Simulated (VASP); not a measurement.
Input of a VASP 6.6.1 run:

The input INCAR:

```
  ALGO = Fast
  EDIFF = 1E-7
  ENCUT = 520
  GGA = PS
  ISIF = 2
  ISMEAR = -1
  ISPIN = 2
  LASPH = T
  LCHARG = T
  LELF = T
  LMAXMIX = 4
  LORBIT = 11
  LREAL = Auto
  LVHAR = T
  LWAVE = F
  MAGMOM = 0 0 0 0 0 0 0 0 0 0 0 0 0 0 0 0 0 0 0 0 0 0 0 0 0 0 0 0 0 0 0 0 1.79
  NBANDS = 96
  NELM = 150
  PREC = Accurate
  SIGMA = 0.02
```

The input KPOINTS:

```
k-points
0
Gamma
  1 1 1
```

The input POSCAR:

```
TiB16N16
1.0
   10.0400000000      0.0000000000      0.0000000000
   -5.0200000000      8.6948950000      0.0000000000
    0.0000000000      0.0000000000     12.0000000000
B N Ti
16 16 1
Direct
    0.0029242951      0.0037691082      0.0832326667
    0.0046255749      0.2560607115      0.0835008333
    0.0024132115      0.5052314030      0.0875417500
    0.0020981539      0.7544094552      0.0847687500
    0.2521217363      0.0044631936      0.0836325000
    0.2529725599      0.2549317732      0.0809096667
    0.2527886153      0.5050493422      0.0829010000
    0.2519674125      0.7545467772      0.0849387500
    0.5012105767      0.0041516315      0.0848264167
    0.5020487929      0.2545368288      0.0833884167
    0.5021606792      0.5045683703      0.0822476667
    0.5017824796      0.7541442421      0.0832085833
    0.7507305386      0.0027419538      0.0851837500
    0.7513214904      0.2546399928      0.0875236667
    0.7519847444      0.5045165008      0.0846529167
    0.7516826357      0.7539138771      0.0827995833
    0.1690702408      0.0879488481      0.0820689167
    0.1707955341      0.3389410683      0.0797856667
    0.1687096795      0.5878926658      0.0853368333
    0.1686664160      0.8378384098      0.0846779167
    0.4186007253      0.0878418888      0.0839957500
    0.4191638425      0.3379802746      0.0818119167
    0.4189199980      0.5879292389      0.0827020000
    0.4185093791      0.8377564076      0.0843114167
    0.6682936259      0.0877671323      0.0860642500
    0.6685920510      0.3380066119      0.0848371667
    0.6687429473      0.5876153766      0.0828885833
    0.6679594590      0.8363569658      0.0821387500
    0.9189543488      0.0877993351      0.0809956667
    0.9186595784      0.3376066071      0.0891830833
    0.9187533954      0.5878159541      0.0861693333
    0.9186731307      0.8375773370      0.0837350000
    0.8853407904      0.1442809833      0.2582065833
```

Potentials or basis: VASP PAW PBE potentials, release 64 (B, N, Ti_sv).

The run is started by

```bash
$ cat potpaw_PBE.64/B/POTCAR potpaw_PBE.64/N/POTCAR potpaw_PBE.64/Ti_sv/POTCAR > POTCAR
$ mpirun -np 1 vasp_gam > vasp.out
```

Question: Estimate the largest force.

Answer: 0.343 eV/Å.

Question: What does it give for the band gap on the k mesh?

Answer: 0.58 eV, direct.

Forces on the atoms (eV/Å):
```
B    0.003 -0.005 -0.013
B    0.017 -0.004 -0.025
B    0.010 -0.002  0.010
B    0.007 -0.003  0.029
B    0.009 -0.004 -0.002
B    0.012 -0.004 -0.027
B    0.008  0.001 -0.033
B    0.009 -0.005 -0.003
B    0.007 -0.006  0.035
B    0.010  0.000  0.029
B    0.010 -0.004  0.006
B    0.007 -0.006  0.002
B    0.009 -0.020 -0.011
B    0.007 -0.003  0.014
B    0.010 -0.007  0.020
B    0.014 -0.006 -0.025
N    0.006 -0.007  0.006
N    0.007 -0.002 -0.018
N    0.012 -0.003  0.008
N    0.009 -0.004 -0.001
N    0.008 -0.008  0.000
N    0.009 -0.004 -0.005
N    0.009 -0.004 -0.005
N    0.010 -0.005 -0.006
N    0.017 -0.016  0.026
N    0.002 -0.002  0.013
N    0.006 -0.005 -0.001
N    0.005 -0.001 -0.011
N    0.017 -0.007 -0.009
N    0.022 -0.002  0.027
N    0.008 -0.004  0.002
N    0.009 -0.003 -0.006
Ti  -0.305  0.156 -0.029
```

Caveat: the PAW data sets were made with another functional, which shifts forces and pressure a little. Expect the measured gap to be larger: semilocal functionals such as PBEsol lack the derivative discontinuity.

Cost: the PBEsol single point behind this (33 atoms in its input) took 13 min of wall time on one MPI rank of Intel Xeon Platinum 8488C (Sapphire Rapids). The host was shared with other jobs.
